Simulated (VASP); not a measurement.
OSZICAR of a VASP run on Au:

### OSZICAR
```
       N       E                     dE             d eps       ncg     rms           ort
SDA:   1    -0.188590847880E+00   -0.18859E+00    0.00000E+00    10   0.801E-02   0.000E+00
CGA:   2    -0.190648045405E+00   -0.20572E-02   -0.20597E-02    10   0.165E-02  -0.483E-04
CGA:   3    -0.190994743516E+00   -0.34670E-03   -0.34666E-03    10   0.156E-03   0.778E-05
CGA:   4    -0.191061755469E+00   -0.67012E-04   -0.68403E-04    10   0.291E-04  -0.601E-05
CGA:   5    -0.191074198547E+00   -0.12443E-04   -0.13086E-04    10   0.817E-05  -0.268E-05
CGA:   6    -0.191076913109E+00   -0.27146E-05   -0.26695E-05    10   0.235E-05   0.422E-06
SDA:   7    -0.191077754248E+00   -0.84114E-06   -0.93162E-06    10   0.929E-06  -0.799E-06
   1 F= -.19107775E+00 E0= -.19107775E+00  d E =-.166585E-11  mag=     1.0000
```

Q: Which electronic solver shows in the log?

A: It is steepest descent (the opening step of the all-band solvers) and then all-band conjugate gradients (ALGO = All or Conjugate). The INCAR had ALGO = All.

Q: How was spin treated?

A: Collinear spin (ISPIN = 2): the summary line carries one mag value, 1.00 μB in the cell.

Q: Can the final energy be trusted as converged?

A: Self-consistency was reached. It stopped with EDIFF = 1E-6, NELM = 200 (RPBE GGA, plane waves, VASP's PBE PAW potentials (set 64)).

The cell is a free atom in a box. The total moment is imposed (NUPDOWN), here to 1 μB, which fits gold's ground state: a full 5d shell and one unpaired 6s electron.
